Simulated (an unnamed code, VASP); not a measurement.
# Cross-check of AlAs between VASP and the unnamed code, part 2 of 2

One calculation is typed for both programs; each brings its own data sets. How far apart do they land? The cell is generated by rule, not measured, and may not be a known phase. Of the first pair: The structure shown is the start of the unnamed-code relaxation below; VASP solves that cell, so the two are compared at the walk's first step.

VASP 6.6.1 and the unnamed code.

So far: Starting point; the unnamed code: relaxation, PBEsol; VASP: single point, PBEsol, start cell, pair 1.

**3. VASP: single point, PBEsol, start cell, pair 1 (continued)**

Level of this step: PBEsol; plane waves and PAW (Al, As); invented cell (VASP).

Numbers of over 12 decimals in the logs are rounded to 6 here.

Parts of OUTCAR (step 3):

```text
ion  position               nearest neighbor table
   1  0.000  0.000  0.000-   6 2.40   6 2.40   6 2.40   4 2.55
   2  0.333  0.667  0.333-   4 2.40   4 2.40   4 2.40   5 2.55
   3  0.667  0.333  0.667-   5 2.40   5 2.40   5 2.40   6 2.55
   4  0.000  0.000  0.250-   2 2.40   2 2.40   2 2.40   1 2.55
   5  0.333  0.667  0.583-   3 2.40   3 2.40   3 2.40   2 2.55
   6  0.667  0.333  0.917-   1 2.40   1 2.40   1 2.40   3 2.55

  LATTYP: Found a hexagonal cell.
 ALAT       =     3.8960000000
 C/A-ratio  =     2.6159286448

 Subroutine GETGRP returns: Found  6 space group operations
 (whereof  6 operations were pure point group operations)

The static configuration has the point symmetry C_3v.

 Found     35 irreducible k-points:

   k-points           NKPTS =     35   k-points in BZ     NKDIM =     35   number of bands    NBANDS=     18

   dimension x,y,z NGX =    28 NGY =   28 NGZ =   70
   dimension x,y,z NGXF=    56 NGYF=   56 NGZF=  140

   ENCUT  =  400.0 eV  29.40 Ry    5.42 a.u.   6.35  6.35 16.62*2*pi/ulx,y,z

   NELECT =      24.0000    total number of electrons

 k-points in reciprocal lattice and weights: Automatic mesh
   0.00000000  0.00000000  0.00000000       0.004
   0.12500000  0.00000000  0.00000000       0.023
   0.25000000  0.00000000  0.00000000       0.023
   0.37500000  0.00000000  0.00000000       0.023
   0.50000000  0.00000000  0.00000000       0.012
   0.12500000  0.12500000  0.00000000       0.023
   0.25000000  0.12500000  0.00000000       0.047
   0.37500000  0.12500000  0.00000000       0.047
   0.25000000  0.25000000  0.00000000       0.023
[...]
0.25000000  0.25000000  0.50000000       0.023
   0.37500000  0.25000000  0.50000000       0.023

 average (electrostatic) potential at core
       1 -75.7893       2 -75.7893       3 -75.7893       4 -49.2744       5 -49.2744
       6 -49.2744

 E-fermi :   4.6050

 k-point     1 :       0.0000    0.0000    0.0000
  band No.  band energies     occupation
    ...
      8       3.5083      2.00000
      9       3.5083      2.00000
     10       3.7167      2.00000
     11       4.0360      2.00000
     12       4.0360      2.00000
     13       5.8150      0.00000
     14       6.7801      0.00000
     15       6.7801      0.00000
     16       7.9026      0.00000
     17       8.5327      0.00000
    ...

 k-point     2 :       0.1250    0.0000    0.0000
  band No.  band energies     occupation
    ...
      8       2.7369      2.00000
      9       3.0630      2.00000
     10       3.4855      2.00000
     11       3.6406      2.00000
     12       3.7664      2.00000
     13       6.4020      0.00000
     14       7.3862      0.00000
     15       7.6321      0.00000
     16       8.0352      0.00000
     17       8.7836      0.00000
    ...

 k-point     3 :       0.2500    0.0000    0.0000
  band No.  band energies     occupation
    ...
      8       1.5143      2.00000
      9       2.4903      2.00000
     10       3.1277      2.00000
     11       3.2538      2.00000
     12       3.3119      2.00000
     13       6.5977      0.00000
     14       6.7980      0.00000
     15       7.4663      0.00000
     16       7.7369      0.00000
     17       7.9757      0.00000
    ...

  Total        4.8081354      4.8081354     -3.4062335     -0.0000000     -0.0000000      0.0000000
  in kB       57.5008012     57.5008021    -40.7353657     -0.0000000     -0.0000000      0.0000000
  external PRESSURE =      24.7554125 kB  Pullay stress =       0.0000000 kB

  energy-cutoff  :      400.00
  volume of cell :      133.97
      direct lattice vectors                 reciprocal lattice vectors
     3.896000000  0.000000000  0.000000000     0.256673511  0.148190520  0.000000000
    -1.948000000  3.374035000  0.000000000     0.000000000  0.296381039  0.000000000
     0.000000000  0.000000000 10.191658000     0.000000000  0.000000000  0.098119462

 POSITION                                       TOTAL-FORCE (eV/Angst)
 -----------------------------------------------------------------------------------
      0.00000      0.00000      0.00000         0.000000      0.000000      0.542284
     -0.00000      2.24936      3.39722         0.000000      0.000000      0.542284
      1.94800      1.12468      6.79444         0.000000      0.000000      0.542284
      0.00000      0.00000      2.54792         0.000000     -0.000000     -0.542284
     -0.00000      2.24936      5.94513        -0.000000     -0.000000     -0.542284
      1.94800      1.12468      9.34235        -0.000000     -0.000000     -0.542284
 -----------------------------------------------------------------------------------
    total drift:                               -0.000000      0.000000      0.001050

  FREE ENERGIE OF THE ION-ELECTRON SYSTEM (eV)
  ---------------------------------------------------
  free  energy   TOTEN  =       -29.9871819915 eV

  energy  without entropy=      -29.9871819915  energy(sigma->0) =      -29.98718199

 total charge
# of ion       s       p       d       tot
------------------------------------------
    1        0.405   0.376   0.000   0.781
    2        0.405   0.376   0.000   0.781
    3        0.405   0.376   0.000   0.781
    4        1.198   1.697   0.026   2.920
    5        1.198   1.697   0.026   2.920
    6        1.198   1.697   0.026   2.920
--------------------------------------------------
tot          4.808   6.219   0.077  11.103

[... 3 further parts left out ...]
```

The run ends at a pressure of 2.48 GPa, with forces up to 0.54 eV/Å.

**4. Differences**

Known differences besides the potentials themselves: fixed occupations in the unnamed code, narrow Gaussian smearing in VASP; the data sets hold 54 valence electrons in the unnamed code (on its default PAW (the set named soft_2) files) and 24 in VASP; the cutoff is 420 eV in the unnamed code and 400 eV in VASP; the unnamed code makes its cores anew for this functional, VASP keeps those of its PBE data sets. Total energies have different zeros and are not compared.

Forces (eV/Å; atoms numbered as in POSCAR):

```
atom       unnamed x, y, z          VASP x, y, z
 Al1   0.000, 0.000, 0.529   0.000, 0.000, 0.542
 Al2   0.000, 0.000, 0.529   0.000, 0.000, 0.542
 Al3   0.000, 0.000, 0.529   0.000, 0.000, 0.542
 As4  0.000, 0.000, -0.529  0.000, 0.000, -0.542
 As5  0.000, 0.000, -0.529  0.000, 0.000, -0.542
 As6  0.000, 0.000, -0.529  0.000, 0.000, -0.542
```

The forces differ by 7.8 meV/Å r.m.s., which is 2.5 % of the r.m.s. force of 0.313 eV/Å (both taken over all components).

**5. The unnamed code: relaxation, PBEsol**

This run makes the geometry at which the two programs are then compared. The cell compared in this pair holds 131.31 Å³, against 133.97 Å³ for the pair before.

The structure compared here is the end of the unnamed-code relaxation.

This is the run of step 2 again, met here at its other cell.

**6. VASP: single point, PBEsol, cell relaxed in part, pair 2**

The same cell, functional and mesh now go to VASP, with its own data sets.

Input file INCAR:

```
SYSTEM = AlAs
PREC = Accurate
ENCUT = 500
EDIFF = 1E-06
NELM = 120
ISMEAR = 0
SIGMA = 0.01
LREAL = .FALSE.
ALGO = Normal
GGA = PS
NBANDS = 18
LORBIT = 11
LWAVE = .FALSE.
LCHARG = .FALSE.
ISIF = 2
LASPH = .TRUE.
GGA_COMPAT = .FALSE.
EFERMI = MIDGAP
KPAR = 2
```

Input file POSCAR:

```
AlAs
1.0
    3.8960000000      0.0000000000      0.0000000000
   -1.9480000000      3.3740349731      0.0000000000
    0.0000000000      0.0000000000      9.9893179627
Al As
3 3
Direct
    1.0000000000      1.0000000000      0.0023928188
    0.3333333333      0.6666666667      0.3357261521
    0.6666666667      0.3333333333      0.6690594855
    1.0000000000      1.0000000000      0.2476071812
    0.3333333333      0.6666666667      0.5809405145
    0.6666666667      0.3333333333      0.9142738479
```

Input file KPOINTS:

```
Automatic mesh
0
Gamma
8 8 4
0 0 0
```

Potentials, in the order of the species: Al and As (PBE family, release 64).

Command:

```console
mpirun -np 2 vasp_std
```

Output:

```text
[banner, memory and clock lines left out]
running    2 mpi-ranks, on    1 nodes
[...]
[... a notice as in an earlier step ...]

 LDA part: xc-table for (Slater+PW92), standard interpolation
 POSCAR, INCAR and KPOINTS ok, starting setup
[...]
entering main loop
       N       E                     dE             d eps       ncg     rms          rms(c)
DAV:   1     0.681941730752E+02    0.68194E+02   -0.87122E+03  1260   0.102E+03
DAV:   2    -0.254020175288E+02   -0.93596E+02   -0.90466E+02  1636   0.152E+02
DAV:   3    -0.308574965138E+02   -0.54555E+01   -0.54414E+01  1670   0.390E+01
DAV:   4    -0.309145451366E+02   -0.57049E-01   -0.57028E-01  1644   0.453E+00
[...]
DAV:  10    -0.300651289192E+02   -0.83890E-04   -0.12478E-04  1636   0.624E-02    0.132E-02
DAV:  11    -0.300651341721E+02   -0.52529E-05   -0.12023E-05  1590   0.201E-02    0.779E-03
DAV:  12    -0.300651337948E+02    0.37730E-06   -0.13775E-06   944   0.599E-03
   1 F= -.30065134E+02 E0= -.30065134E+02  d E =0.000000E+00
```

OUTCAR, selected parts (step 6):

```text
  Total        4.3965918      4.3965918      0.2480924     -0.0000000      0.0000000      0.0000000
  in kB       53.6441498     53.6441498      3.0270500     -0.0000000      0.0000000      0.0000000
  external PRESSURE =      36.7717832 kB  Pullay stress =       0.0000000 kB

 POSITION                                       TOTAL-FORCE (eV/Angst)
 -----------------------------------------------------------------------------------
      0.00000      0.00000      0.02390        -0.000000      0.000000      0.005745
     -0.00000      2.24936      3.35368        -0.000000      0.000000      0.005745
      1.94800      1.12468      6.68345         0.000000      0.000000      0.005745
      0.00000      0.00000      2.47343        -0.000000     -0.000000     -0.005745
     -0.00000      2.24936      5.80320        -0.000000      0.000000     -0.005745
      1.94800      1.12468      9.13297         0.000000     -0.000000     -0.005745
 -----------------------------------------------------------------------------------
    total drift:                               -0.000000     -0.000000      0.000243

  FREE ENERGIE OF THE ION-ELECTRON SYSTEM (eV)
  ---------------------------------------------------
  free  energy   TOTEN  =       -30.0651337948 eV

  energy  without entropy=      -30.0651337948  energy(sigma->0) =      -30.06513379

[... 1 part as in an earlier step ...]

[... 2 further parts left out ...]
[key lines of the parts left out:]
E-fermi :   4.7886
```

The run ends at a pressure of 3.68 GPa, with forces up to 0.0057 eV/Å.

**7. Side by side**

What differs besides the data sets and the points named for the pairs above, as far as they apply: the data sets hold 54 valence electrons in the unnamed code (on its default PAW (the set named soft_2) files) and 24 in VASP; the cutoff is 420 eV in the unnamed code and 500 eV in VASP; the unnamed code's pressure holds a Pulay correction, VASP's none. Total energies have different zeros and are not compared.

Both answers:

```
              quantity  unnamed  VASP  difference
        pressure (GPa)    3.34   3.68       -0.33
gap on the k mesh (eV)   1.059  1.046      +0.014
```

The largest component of a force difference here is 6 meV/Å. A gap on the mesh is an upper bound, since the band edges may lie between its points.

**8. Results**

```yaml
r_m_s_force_difference_single_point_pbesol_start_cell_pair_1: 2.5 % of the r.m.s. force
difference_in_gap_on_the_k_mesh_single_point_pbesol_cell_relaxed_in_part_pair_2: 0.014 eV
```

What this shows: The r.m.s. force difference is 2.5 % of the r.m.s. force (single point, PBEsol, start cell, pair 1), within the 3 % picked in this series as the mark of a large difference. The data sets hold unlike numbers of valence electrons (54 in the unnamed code and 24 in VASP), so part of the differences may come from the potentials. How closely two codes agree says nothing of how well the functional describes the real material.

[Lines on the potential files, build, host, timing and source positions are cut from VASP's logs without a mark.]

[Logs are printed without paths, hosts, clocks, repeated set-up lines and the standing remarks that a program may print on its own settings, such as how far it seeks lower states.]

[Hosts, paths, dates, database ids (printed as entryN), source tags and the programs' standing remarks are cut or masked in the printed files.]

[VASP runs that did not converge can be left out without a line of their own.]
